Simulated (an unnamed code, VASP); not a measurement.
# Ir (Ir wire along [111], 7 atoms a period): VASP beside the unnamed code, part 2 of 2

Aim: how closely do two programs agree when they are given the same cell, functional and k mesh? The structure shown is the start of the unnamed-code relaxation below; VASP solves that cell, so the two are compared at the walk's first step.

VASP 6.6.1 and the unnamed code.

So far: Starting point; the unnamed code: relaxation, PBE.

### Step 3. VASP: single point, PBE, start cell

Level of this step: PBE, spin-polarised from a ferromagnetic start; plane waves and PAW (Ir) (VASP).

The same cell, functional, mesh and smearing now go to VASP, with its own data sets.

Lines of VASP's logs that name or quote its potential files are left out.

File INCAR:

```
SYSTEM = Ir
PREC = Accurate
ENCUT = 400
EDIFF = 1E-06
NELM = 200
ISMEAR = -1
SIGMA = 0.05
LREAL = .FALSE.
ALGO = Normal
GGA = PE
NBANDS = 45
ISPIN = 2
MAGMOM = 0.09 0.77 0.76 0.77 0.77 0.76 0.77
LASPH = .TRUE.
LMAXMIX = 4
LORBIT = 11
LWAVE = .FALSE.
LCHARG = .FALSE.
ISIF = 2
GGA_COMPAT = .FALSE.
KPAR = 2
```

File POSCAR:

```
Ir
1.0
    9.5370000000      0.0000000000      0.0000000000
    0.0000000000      9.9600000000      0.0000000000
    0.0000000000      0.0000000000      6.7030370000
Ir
7
Direct
    0.5000000000      0.5000000000      0.0000000000
    0.3565322953      0.4206867470      0.3333333831
    0.5000000000      0.6586266064      0.3333333831
    0.6434677047      0.4206867470      0.3333333831
    0.3565322953      0.5793132530      0.6666666169
    0.5000000000      0.3413733936      0.6666666169
    0.6434677047      0.5793132530      0.6666666169
```

File KPOINTS:

```
Automatic mesh
0
Gamma
1 1 12
0 0 0
```

PAW data sets: Ir (PBE family, release 64).

On the command line:

```sh
mpirun -np 2 vasp_std
```

Numbers of over 12 decimals in the logs are rounded to 6 here.

Output:

```text
[banner, memory and clock lines left out]
running    2 mpi-ranks, on    1 nodes
 distrk:  each k-point on    1 cores,    2 groups
 distr:  one band on    1 cores,    1 groups

 POSCAR found type information on POSCAR Ir
 POSCAR found :  1 types and       7 ions
 LDA part: xc-table for (Slater+PW92), standard interpolation
 POSCAR, INCAR and KPOINTS ok, starting setup
 FFT: planning ... GRIDC
 FFT: planning ... GRID_SOFT
 FFT: planning ... GRID
 WAVECAR not read
 entering main loop
       N       E                     dE             d eps       ncg     rms          rms(c)
DAV:   1     0.378460123365E+03    0.37846E+03   -0.17980E+04  1260   0.850E+02
DAV:   2     0.123878067291E+02   -0.36607E+03   -0.31298E+03  1481   0.249E+02
DAV:   3    -0.414562897533E+02   -0.53844E+02   -0.48263E+02  1712   0.844E+01
DAV:   4    -0.445009363537E+02   -0.30446E+01   -0.27448E+01  1692   0.236E+01
DAV:   5    -0.445728694292E+02   -0.71933E-01   -0.71476E-01  1633   0.296E+00    0.186E+01
DAV:   6    -0.422584940906E+02    0.23144E+01   -0.90936E+00  1541   0.177E+01    0.119E+01
DAV:   7    -0.446692344765E+02   -0.24107E+01   -0.28447E+01  1830   0.283E+01    0.162E+01
DAV:   8    -0.425945830575E+02    0.20747E+01   -0.29278E+00  1855   0.146E+01    0.820E+00
DAV:   9    -0.420784996602E+02    0.51608E+00   -0.29373E+00  1820   0.127E+01    0.650E+00
DAV:  10    -0.417363963754E+02    0.34210E+00   -0.11710E+00  1845   0.828E+00    0.290E+00
DAV:  11    -0.417215640581E+02    0.14832E-01   -0.17548E-01  1364   0.211E+00    0.229E+00
DAV:  12    -0.417717709052E+02   -0.50207E-01   -0.66791E-02  1577   0.112E+00    0.185E+00
DAV:  13    -0.418151160894E+02   -0.43345E-01   -0.20183E-02  1614   0.708E-01    0.166E+00
DAV:  14    -0.418513352926E+02   -0.36219E-01   -0.91392E-03  1381   0.495E-01    0.156E+00
[...]
DAV:  21    -0.420267392003E+02   -0.10206E-03   -0.70044E-05  1400   0.400E-02    0.166E-02
DAV:  22    -0.420268500351E+02   -0.11083E-03   -0.28766E-05  1291   0.257E-02    0.131E-02
DAV:  23    -0.420269110317E+02   -0.60997E-04   -0.91999E-06  1210   0.154E-02    0.763E-03
DAV:  24    -0.420269375060E+02   -0.26474E-04   -0.49309E-06  1125   0.933E-03    0.373E-03
DAV:  25    -0.420269499055E+02   -0.12399E-04   -0.19670E-06  1124   0.611E-03    0.321E-03
DAV:  26    -0.420269573335E+02   -0.74280E-05   -0.10510E-06  1037   0.422E-03    0.263E-03
DAV:  27    -0.420269601569E+02   -0.28234E-05   -0.34405E-07   880   0.203E-03    0.134E-03
DAV:  28    -0.420269608228E+02   -0.66595E-06   -0.19600E-07   802   0.165E-03
   1 F= -.42026961E+02 E0= -.41975910E+02  d E =-.102102E+00  mag=    11.9794
```

From OUTCAR (step 3):

```text
ion  position               nearest neighbor table
   1  0.500  0.500  0.000-   2 2.74   4 2.74   5 2.74   7 2.74   6 2.74   3 2.74
   2  0.357  0.421  0.333-   5 2.74   3 2.74   6 2.74   4 2.74   1 2.74
   3  0.500  0.659  0.333-   2 2.74   4 2.74   5 2.74   7 2.74   1 2.74
   4  0.643  0.421  0.333-   7 2.74   3 2.74   6 2.74   2 2.74   1 2.74
   5  0.357  0.579  0.667-   2 2.74   6 2.74   3 2.74   7 2.74   1 2.74
   6  0.500  0.341  0.667-   5 2.74   7 2.74   2 2.74   4 2.74   1 2.74
   7  0.643  0.579  0.667-   4 2.74   6 2.74   3 2.74   5 2.74   1 2.74

  LATTYP: Found a simple orthorhombic cell.
 ALAT       =     6.7030370000
 B/A-ratio  =     1.4227879094
 C/A-ratio  =     1.4858936330

 Subroutine GETGRP returns: Found  4 space group operations
 (whereof  4 operations were pure point group operations)

The static configuration has the point symmetry C_2h.

 Found      7 irreducible k-points:

   k-points           NKPTS =      7   k-points in BZ     NKDIM =      7   number of bands    NBANDS=     45

   dimension x,y,z NGX =    64 NGY =   70 NGZ =   48
   dimension x,y,z NGXF=   128 NGYF=  140 NGZF=   96

   ENCUT  =  400.0 eV  29.40 Ry    5.42 a.u.  15.55 16.24 10.93*2*pi/ulx,y,z

   NELECT =      63.0000    total number of electrons

 k-points in reciprocal lattice and weights: Automatic mesh
   0.00000000  0.00000000  0.00000000       0.083
   0.00000000  0.00000000  0.08333333       0.167
   0.00000000  0.00000000  0.16666667       0.167
   0.00000000  0.00000000  0.25000000       0.167
   0.00000000  0.00000000  0.33333333       0.167
   0.00000000  0.00000000  0.41666667       0.167
   0.00000000  0.00000000  0.50000000       0.083

 average (electrostatic) potential at core
       1 -60.2250       2 -60.5448       3 -60.5456       4 -60.5448       5 -60.5448
       6 -60.5456       7 -60.5448

 E-fermi :  -2.5449

 spin component 1
 k-point     1 :       0.0000    0.0000    0.0000
  band No.  band energies     occupation
    ...
     34      -3.1184      0.99999
     35      -3.1008      0.99999
     36      -2.7193      0.97038
     37      -2.7133      0.96673
     38      -2.6378      0.86507
     39      -2.4284      0.08867
     40      -1.3553      0.00000
     41      -0.5873      0.00000
     42      -0.4244      0.00000
     43      -0.1349      0.00000
    ...

 k-point     2 :       0.0000    0.0000    0.0833
  band No.  band energies     occupation
    ...
     34      -3.0860      0.99998
     35      -3.0772      0.99998
     36      -2.7165      0.96873
     37      -2.7107      0.96503
     38      -2.6406      0.87156
     39      -2.4924      0.25921
     40      -1.1647      0.00000
     41      -0.6045      0.00000
     42      -0.4511      0.00000
     43      -0.1085      0.00000
    ...

 k-point     3 :       0.0000    0.0000    0.1667
  band No.  band energies     occupation
    ...
     35      -2.9428      0.99965
     36      -2.6922      0.95012
     37      -2.6871      0.94505
     38      -2.6483      0.88775
     39      -2.5752      0.64728
     40      -0.7631      0.00000
     41      -0.6652      0.00000
     42      -0.5419      0.00000
     43      -0.0061      0.00000
     44       0.6989      0.00000
    ...

 k-point     4 :       0.0000    0.0000    0.2500
  band No.  band energies     occupation
    ...
     35      -2.8343      0.99695
     36      -2.6585      0.90654
     37      -2.6081      0.77993
     38      -2.5615      0.58260
     39      -2.5568      0.55920
     40      -0.8020      0.00000
     41      -0.7211      0.00000
     42      -0.4081      0.00000
     43       0.2637      0.00000
     44       0.3404      0.00000
    ...

 k-point     5 :       0.0000    0.0000    0.3333
  band No.  band energies     occupation
    ...
     33      -3.0664      0.99997
     34      -2.8131      0.99534
     35      -2.8067      0.99471
     36      -2.6684      0.92206
     37      -2.6071      0.77635
     38      -2.3036      0.00795
     39      -2.2975      0.00705
     40      -1.0344      0.00000
     41      -0.9921      0.00000
     42      -0.2222      0.00000
    ...

 k-point     6 :       0.0000    0.0000    0.4167
  band No.  band energies     occupation
    ...
     33      -3.1083      0.99999
     34      -2.8033      0.99434
     35      -2.7968      0.99357
     36      -2.6755      0.93164
     37      -2.5960      0.73534
     38      -2.0010      0.00002
     39      -1.9917      0.00002
     40      -1.3359      0.00000
     41      -1.3154      0.00000
     42      -0.1236      0.00000
    ...

  Total      -12.2959151    -12.5954293    -24.5158889      0.0000000      0.0200861      0.0000000
  in kB      -30.9405979    -31.6942748    -61.6901021      0.0000000      0.0505434      0.0000000
  external PRESSURE =     -41.4416583 kB  Pullay stress =       0.0000000 kB

  energy-cutoff  :      400.00
  volume of cell :      636.71
      direct lattice vectors                 reciprocal lattice vectors
     9.537000000  0.000000000  0.000000000     0.104854776  0.000000000  0.000000000
     0.000000000  9.960000000  0.000000000     0.000000000  0.100401606  0.000000000
     0.000000000  0.000000000  6.703037000     0.000000000  0.000000000  0.149186108

 POSITION                                       TOTAL-FORCE (eV/Angst)
 -----------------------------------------------------------------------------------
      4.76850      4.98000      0.00000        -0.000000     -0.000000     -0.000000
      3.40025      4.19004      2.23435         2.316933      1.340956      0.993669
      4.76850      6.55992      2.23435        -0.000000     -2.685070      0.992900
      6.13675      4.19004      2.23435        -2.316933      1.340956      0.993669
      3.40025      5.76996      4.46869         2.316933     -1.340956     -0.993669
      4.76850      3.40008      4.46869        -0.000000      2.685070     -0.992900
      6.13675      5.76996      4.46869        -2.316933     -1.340956     -0.993669
 -----------------------------------------------------------------------------------
    total drift:                               -0.000000     -0.000000      0.000000

  FREE ENERGIE OF THE ION-ELECTRON SYSTEM (eV)
  ---------------------------------------------------
  free  energy   TOTEN  =       -42.0269608228 eV

  energy  without entropy=      -41.9248583460  energy(sigma->0) =      -41.97590958

 total charge
# of ion       s       p       d       tot
------------------------------------------
    1        0.652   0.377   6.863   7.892
    2        0.624   0.274   6.866   7.764
    3        0.623   0.274   6.866   7.763
    4        0.624   0.274   6.866   7.764
    5        0.624   0.274   6.866   7.764
    6        0.623   0.274   6.866   7.763
    7        0.624   0.274   6.866   7.764
--------------------------------------------------
tot          4.394   2.022  48.058  54.474

 magnetization (x)
# of ion       s       p       d       tot
------------------------------------------
    1       -0.019  -0.002   0.537   0.517
    2        0.070   0.033   1.551   1.655
    3        0.069   0.033   1.546   1.649
    4        0.070   0.033   1.551   1.655
    5        0.070   0.033   1.551   1.655
    6        0.069   0.033   1.546   1.649
    7        0.070   0.033   1.551   1.655
--------------------------------------------------
tot          0.400   0.197   9.835  10.432

[... 6 further parts left out ...]
```

### Step 4. Differences

Known differences besides the potentials themselves: VASP starts from the moments at which the unnamed code ended; the data sets hold 119 valence electrons in the unnamed code (on its default PAW (the set named soft_2) files) and 63 in VASP; the cutoff is 420 eV in the unnamed code and 400 eV in VASP. Total energies have different zeros and are not compared.

Forces (eV/Å; atoms numbered as in POSCAR):

```
atom         unnamed x, y, z            VASP x, y, z
 Ir1     0.000, 0.000, 0.000     0.000, 0.000, 0.000
 Ir2     2.335, 1.351, 0.995     2.317, 1.341, 0.994
 Ir3    0.000, -2.706, 0.994    0.000, -2.685, 0.993
 Ir4    -2.335, 1.351, 0.995    -2.317, 1.341, 0.994
 Ir5   2.335, -1.351, -0.995   2.317, -1.341, -0.994
 Ir6    0.000, 2.706, -0.994    0.000, 2.685, -0.993
 Ir7  -2.335, -1.351, -0.995  -2.317, -1.341, -0.994
```

The forces differ by 11 meV/Å r.m.s., which is 0.7 % of the r.m.s. force of 1.528 eV/Å (both taken over all components). Moments aren't recorded for both runs of this pair, so they may hold unlike magnetic states.

### Step 5. What came out

```json
{
 "r.m.s. force difference (single point, PBE, start cell)": "0.72 % of the r.m.s. force"
}
```

What this shows: The r.m.s. force difference is 0.72 % of the r.m.s. force (single point, PBE, start cell), within the 3 % picked in this series as the mark of a large difference. The data sets hold unlike numbers of valence electrons (119 in the unnamed code and 63 in VASP), so part of the differences may come from the potentials. How closely two codes agree says nothing of how well the functional describes the real material.

[Lines on the potential files, build, host, timing and source positions are cut from VASP's logs without a mark.]

[Logs are printed without paths, hosts, clocks, repeated set-up lines and the standing remarks that a program may print on its own settings, such as how far it seeks lower states.]

[Hosts, paths, dates, database ids (printed as entryN), source tags and the programs' standing remarks are cut or masked in the printed files.]

[VASP runs that did not converge can be left out without a line of their own.]
